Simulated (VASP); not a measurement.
# TaIn4H (P4/mmm) in VASP: reference runs

Aim: a first look at TaIn4H with PBE, on the cell as given.

Program: VASP 6.6.1. These are calculated values, not measurements. Logs are shortened: lines on timing, memory, paths and dates and some standing lists are left out, and cuts for length are marked.

### 1 The crystal as given

The structure is tetragonal, space group P4/mmm (No. 123). The conventional cell has a = 3.905 Å, b = 3.905 Å, c = 6.718 Å, α = 90.00°, β = 90.00°, γ = 90.00°. Ta (site symmetry 4/mmm) is surrounded by 6 In at 1.89 to 1.95 Å. In (site symmetry 4mm) is surrounded by 1 Ta at 1.89 Å. Around In (site symmetry mmm) lie 2 Ta at 1.95 Å. H (site symmetry 4/mmm) has 8 In at 3.13 Å as nearest neighbours.

The cell was built by a generator and needn't be a form met in nature.

### 2 Single point, PBE

File INCAR:

```
SYSTEM = TaIn4H
  PREC = Accurate
  ENCUT = 520
  EDIFF = 1E-7
  ISMEAR = -1
  SIGMA = 0.05
  LREAL = .FALSE.
  LASPH = .TRUE.
  NELM = 100
  ALGO = Normal
  ISIF = 2
  LWAVE = .FALSE.
  LCHARG = .FALSE.
  GGA = PE
  NBANDS = 41
```

File KPOINTS:

```
Automatic mesh
0
G
  7 7 4
  0 0 0
```

File POSCAR:

```
TaIn4H
1.0
    3.9050121200      0.0000000000      0.0000000000
    0.0000000000      3.9050121200      0.0000000000
    0.0000000000      0.0000000000      6.7178266500
Ta In H
1 4 1
Direct
    0.5000000000      0.5000000000      0.5000000000
    0.5000000000      0.5000000000      0.7816317100
    0.5000000000      0.5000000000      0.2183682900
    0.5000000000      0.0000000000      0.5000000000
    0.0000000000      0.5000000000      0.5000000000
    0.0000000000      0.0000000000      0.0000000000
```

Potentials or basis: VASP PAW PBE potentials, release 64 (Ta_pv, In_d, H).

The run is started by

```sh
$ cat potpaw_PBE.64/Ta_pv/POTCAR potpaw_PBE.64/In_d/POTCAR potpaw_PBE.64/H/POTCAR > POTCAR
$ mpirun -np 1 vasp_std > vasp.out
```

OUTCAR:

```text
SYSTEM = TaIn4H
   PREC = Accurate
   ENCUT = 520
   EDIFF = 1E-7
   ISMEAR = -1
   LREAL = .FALSE.
   LASPH = .TRUE.
   NELM = 100
   ISIF = 2
   GGA = PE

 ion  position               nearest neighbor table
   1  0.500  0.500  0.500-   2 1.89   3 1.89   4 1.95   5 1.95   4 1.95   5 1.95
   2  0.500  0.500  0.782-   1 1.89   4 2.72   5 2.72   4 2.72   5 2.72   3 2.93   3 3.78
   3  0.500  0.500  0.218-   1 1.89   4 2.72   5 2.72   4 2.72   5 2.72   2 2.93   2 3.78
   4  0.500  0.000  0.500-   1 1.95   1 1.95   3 2.72   2 2.72   2 2.72   3 2.72   5 2.76   5 2.76
                             5 2.76   5 2.76
   5  0.000  0.500  0.500-   1 1.95   1 1.95   3 2.72   2 2.72   2 2.72   3 2.72   4 2.76   4 2.76
                             4 2.76   4 2.76
   6  0.000  0.000  0.000-

 -----------------------------------------------------------------------------
|                                                                             |
|           W    W    AA    RRRRR   N    N  II  N    N   GGGG   !!!           |
|           W    W   A  A   R    R  NN   N  II  NN   N  G    G  !!!           |
|           W    W  A    A  R    R  N N  N  II  N N  N  G       !!!           |
|           W WW W  AAAAAA  RRRRR   N  N N  II  N  N N  G  GGG   !            |
|           WW  WW  A    A  R   R   N   NN  II  N   NN  G    G                |
|           W    W  A    A  R    R  N    N  II  N    N   GGGG   !!!           |
|                                                                             |
|     The distance between some ions is very small. Please check the          |
|     nearest-neighbor list in the OUTCAR file.                               |
|     I HOPE YOU KNOW WHAT YOU ARE DOING!                                     |
|                                                                             |
 -----------------------------------------------------------------------------

  LATTYP: Found a simple tetragonal cell.
 ALAT       =     3.9050121200
 C/A-ratio  =     1.7203087836

  Lattice vectors:

 A1 = (   3.9050121200,   0.0000000000,   0.0000000000)
 A2 = (   0.0000000000,   3.9050121200,   0.0000000000)
 A3 = (   0.0000000000,   0.0000000000,   6.7178266500)

Analysis of symmetry for initial positions (statically):
=====================================================================
 Subroutine PRICEL returns:
 Original cell was already a primitive cell.

 Routine SETGRP: Setting up the symmetry group for a
 simple tetragonal supercell.

 Subroutine GETGRP returns: Found 16 space group operations
 (whereof 16 operations were pure point group operations)
 out of a pool of 16 trial point group operations.

The static configuration has the point symmetry D_4h.

Analysis of symmetry for dynamics (positions and initial velocities):
=====================================================================
 Subroutine PRICEL returns:
 Original cell was already a primitive cell.

 Routine SETGRP: Setting up the symmetry group for a
 simple tetragonal supercell.

 Subroutine GETGRP returns: Found 16 space group operations
 (whereof 16 operations were pure point group operations)
 out of a pool of 16 trial point group operations.

The dynamic configuration has the point symmetry D_4h.

 Subroutine INISYM returns: Found 16 space group operations
 (whereof 16 operations are pure point group operations),
 and found     1 'primitive' translations

----------------------------------------------------------------------------------------

                                     Primitive cell

  volume of cell :     102.4409

  direct lattice vectors                    reciprocal lattice vectors
     3.905012120  0.000000000  0.000000000     0.256081151  0.000000000  0.000000000
     0.000000000  3.905012120  0.000000000     0.000000000  0.256081151  0.000000000
     0.000000000  0.000000000  6.717826650     0.000000000  0.000000000  0.148857667

  length of vectors
     3.905012120  3.905012120  6.717826650     0.256081151  0.256081151  0.148857667

  position of ions in fractional coordinates (direct lattice)
     0.500000000  0.500000000  0.500000000
     0.500000000  0.500000000  0.781631710
     0.500000000  0.500000000  0.218368290
     0.500000000  0.000000000  0.500000000
     0.000000000  0.500000000  0.500000000
     0.000000000  0.000000000  0.000000000

  ion indices of the primitive-cell ions
   primitive index   ion index
                 1           1
                 2           2
                 3           3
                 4           4
                 5           5
                 6           6

----------------------------------------------------------------------------------------

 KPOINTS: Automatic mesh

Automatic generation of k-mesh.
 Grid dimensions read from file:
 generate k-points for:    7    7    4

 Generating k-lattice:

  Cartesian coordinates                     Fractional coordinates (reciprocal lattice)
     0.036583022  0.000000000  0.000000000     0.142857143  0.000000000  0.000000000
     0.000000000  0.036583022  0.000000000     0.000000000  0.142857143  0.000000000
     0.000000000  0.000000000  0.037214417     0.000000000  0.000000000  0.250000000

  Length of vectors
     0.036583022  0.036583022  0.037214417

  Shift w.r.t. Gamma in fractional coordinates (k-lattice)
     0.000000000  0.000000000  0.000000000

 Subroutine IBZKPT returns following result:
 ===========================================

 Found     30 irreducible k-points:

 Following reciprocal coordinates:
            Coordinates               Weight
  0.000000  0.000000  0.000000      1.000000
  0.142857  0.000000  0.000000      4.000000
  0.285714  0.000000  0.000000      4.000000
  0.428571  0.000000  0.000000      4.000000
  0.142857  0.142857  0.000000      4.000000
  0.285714  0.142857  0.000000      8.000000
[... 16 lines left out ...]
  0.285714  0.000000  0.500000      4.000000
  0.428571  0.000000  0.500000      4.000000
 [... further k-points ...]
   k-points           NKPTS =     30   k-points in BZ     NKDIM =     30   number of bands    NBANDS=     41
   number of dos      NEDOS =    301   number of ions     NIONS =      6
   total plane-waves  NPLWV =  45000
   dimension x,y,z NGX =    30 NGY =   30 NGZ =   50
   dimension x,y,z NGXF=    60 NGYF=   60 NGZF=  100
   ions per type =               1   4   1
   NGX,Y,Z   is equivalent  to a cutoff of  12.77, 12.77, 12.37 a.u.
   NGXF,Y,Z  is equivalent  to a cutoff of  25.54, 25.54, 24.75 a.u.
 SYSTEM =  TaIn4H
   PREC   = accura    normal or accurate (medium, high low for compatibility)
   ISTART =      0    job   : 0-new  1-cont  2-samecut
   ICHARG =      2    charge: 1-file 2-atom 10-const
   ISPIN  =      1    spin polarized calculation?
   LNONCOLLINEAR =      F non collinear calculations
   LSORBIT =      F    spin-orbit coupling
   LASPH  =      T    aspherical Exc in radial PAW
   ENCUT  =  520.0 eV  38.22 Ry    6.18 a.u.   7.26  7.26 12.49*2*pi/ulx,y,z
   NELM   =    100;   NELMIN=  2; NELMDL= -5     # of ELM steps
   EDIFF  = 0.1E-06   stopping-criterion for ELM
   LREAL  =      F    real-space projection
   EDIFFG = 0.1E-05   stopping-criterion for IOM
   NSW    =      0    number of steps for IOM
   IBRION =     -1    ionic relax: 0-MD 1-quasi-New 2-CG
   NFREE  =      0    steps in history (QN), initial steepest desc. (CG)
   ISIF   =      2    stress and relaxation
   ISYM   =      2    0-nonsym 1-usesym 2-fastsym
   POTIM  = 0.5000    time-step for ionic-motion
   TEBEG  =    0.0;   TEEND  =   0.0 temperature during run
   PSTRESS=    0.0 pullay stress
   NELECT =      64.0000    total number of electrons
   NUPDOWN=      -1.0000    fix difference up-down
   EMIN   =  10.00;   EMAX   =-10.00  energy-range for DOS
   EFERMI =   0.00;   METHOD = LEGACY
   ISMEAR =    -1;   SIGMA  =   0.05  broadening in eV -4-tet -1-fermi 0-gaus
   EFERMI_NEDOS =   21; number of points for ismear=-14 and -15
   IALGO  =     38    algorithm
   IMIX   =      4    mixing-type and parameters
     AMIX     =   0.40;   BMIX     =  1.00
     AMIX_MAG =   1.60;   BMIX_MAG =  1.00
  volume/ion in A,a.u.               =      17.07       115.22
  Fermi-wavevector in a.u.,A,eV,Ry     =   1.399513  2.644696 26.648873  1.958637
  Thomas-Fermi vector in A             =   2.522565
   LORBIT       =      0    0 simple, 1 ext, 2 COOP (PROOUT), +10 PAW based schemes
   GGA     = PE    functional components
   LHFCALC =     F    Hartree Fock is set to
   AEXX    =    0.0000 exact exchange contribution
   IVDW    =     0    specifies the selected vdW correction
   LEPSILON=     F    determine dielectric tensor
   LRPA    =     F    only Hartree local field effects (RPA)
 non-spin polarized calculation
  energy-cutoff  :      520.00
  volume of cell :      102.44
 maximum number of plane-waves:      2785
 NGX is ok and might be reduce to    30
   NGX = 15   NGY = 15   NGZ = 25

 number of electron      64.0000006 magnetization

 Free energy of the ion-electron system (eV)
  ---------------------------------------------------
  ext. energy  EPLUGINS =         0.00000000
  ---------------------------------------------------
  free energy    TOTEN  =        24.38642166 eV

  energy without entropy =       24.39885276  energy(sigma->0) =       24.39263721

 E-fermi :   9.0824     XC(G=0): -10.9246

 val. band max:        9.0389778757   @ k =   0.4286   0.0000   0.2500
 cond. band min:       9.0946157074   @ k =   0.2857   0.1429   0.5000
 fundamental gap:      0.0556378316
 Fermi energy:         9.0824312450

 k-point     1 :       0.0000    0.0000    0.0000
  band No.  band energies     occupation
      1     -27.1889      2.00000
      2     -26.3400      2.00000
      3     -26.3400      2.00000
      4      -9.6953      2.00000
      5      -9.5134      2.00000
      6      -9.1827      2.00000
[... 33 lines left out ...]
     40      16.5172      0.00000
     41      16.5255      0.00000

 k-point     2 :       0.1429    0.0000    0.0000
  band No.  band energies     occupation
      1     -27.2000      2.00000
      2     -26.5492      2.00000
      3     -26.3522      2.00000
      4      -9.5302      2.00000
      5      -9.3239      2.00000
      6      -9.1692      2.00000
[... 33 lines left out ...]
     40      16.6097      0.00000
     41      16.8805      0.00000

 k-point     3 :       0.2857    0.0000    0.0000
  band No.  band energies     occupation
      1     -27.2246      2.00000
      2     -26.9917      2.00000
      3     -26.3795      2.00000
      4      -9.2131      2.00000
      5      -9.1380      2.00000
      6      -9.0929      2.00000
[... 33 lines left out ...]
     40      16.5718      0.00000
     41      16.9091      0.00000

 k-point     4 :       0.4286    0.0000    0.0000
  band No.  band energies     occupation
      1     -27.3228      2.00000
      2     -27.2443      2.00000
      3     -26.4011      2.00000
      4      -9.1872      2.00000
      5      -9.1121      2.00000
      6      -8.5878      2.00000
[... 825 lines left out ...]
     40      15.8043      0.00000
     41      17.1349      0.00000

 k-point    23 :       0.2857    0.0000    0.5000
  band No.  band energies     occupation
      1     -27.2290      2.00000
      2     -26.9916      2.00000
      3     -26.3794      2.00000
      4      -9.1998      2.00000
      5      -9.1608      2.00000
      6      -9.0927      2.00000
[... 33 lines left out ...]
     40      16.4418      0.00000
     41      16.5359      0.00000

 k-point    24 :       0.4286    0.0000    0.5000
  band No.  band energies     occupation
      1     -27.3228      2.00000
      2     -27.2486      2.00000
      3     -26.4011      2.00000
      4      -9.1712      2.00000
      5      -9.1353      2.00000
      6      -8.5876      2.00000
[... 33 lines left out ...]
     40      15.7886      0.00000
     41      16.6143      0.00000

 [... further k-points ...]
[... 5 lines left out ...]
  --------------------------------------------------------------------------------------
  -------------------------------------------------------------------------------------
  Total      116.6496714    116.6496714    127.7000986      0.0000000      0.0000000      0.0000000
  in kB     1824.4019882   1824.4019882   1997.2307764      0.0000000      0.0000000      0.0000000
  external PRESSURE =    1882.0115842 kB  Pullay stress =       0.0000000 kB

 VOLUME and BASIS-vectors are now :
 -----------------------------------------------------------------------------
  energy-cutoff  :      520.00
  volume of cell :      102.44
      direct lattice vectors                 reciprocal lattice vectors
     3.905012120  0.000000000  0.000000000     0.256081151  0.000000000  0.000000000
     0.000000000  3.905012120  0.000000000     0.000000000  0.256081151  0.000000000
     0.000000000  0.000000000  6.717826650     0.000000000  0.000000000  0.148857667

 POSITION                                       TOTAL-FORCE (eV/Angst)
 -----------------------------------------------------------------------------------
      1.95251      1.95251      3.35891        -0.000000      0.000000      0.000000
      1.95251      1.95251      5.25087         0.000000     -0.000000     33.792562
      1.95251      1.95251      1.46696        -0.000000     -0.000000    -33.792562
      1.95251      0.00000      3.35891        -0.000000      0.000000      0.000000
      0.00000      1.95251      3.35891        -0.000000      0.000000      0.000000
      0.00000      0.00000      0.00000        -0.000000      0.000000      0.000000
 -----------------------------------------------------------------------------------
    total drift:                                0.000000      0.000000      0.000000

  FREE ENERGIE OF THE ION-ELECTRON SYSTEM (eV)
  ---------------------------------------------------
  free  energy   TOTEN  =        24.3864216602 eV

  energy  without entropy=       24.3988527633  energy(sigma->0) =       24.39263721
```

Wall time 2.8 min (1 thread of Intel Xeon Platinum 8488C (Sapphire Rapids), shared host); peak memory 0.26 GiB.

What came out:

| Item | Value |
| --- | --- |
| Free energy | 24.3864 eV |
| Pressure | 188.2 GPa |
| Largest force | 33.793 eV/Å |
| Band gap on the k mesh | none (metal or under the smearing width) |

Forces in eV/Å, atoms in the order of the input:
```
Ta    0.000   0.000   0.000
In    0.000   0.000  33.793
In    0.000   0.000 -33.793
In    0.000   0.000   0.000
In    0.000   0.000   0.000
H     0.000   0.000   0.000
```

Stress tensor (GPa, compression positive):
```
182.44   0.00   0.00
  0.00 182.44   0.00
  0.00   0.00 199.72
```

Caveat: the pressure on the cell as given is tens of GPa; forces of over 1 eV/Å show positions far from the minimum, so gaps and moduli don't describe the material at rest. Spin-orbit coupling is left out, which matters for the levels of Ta.
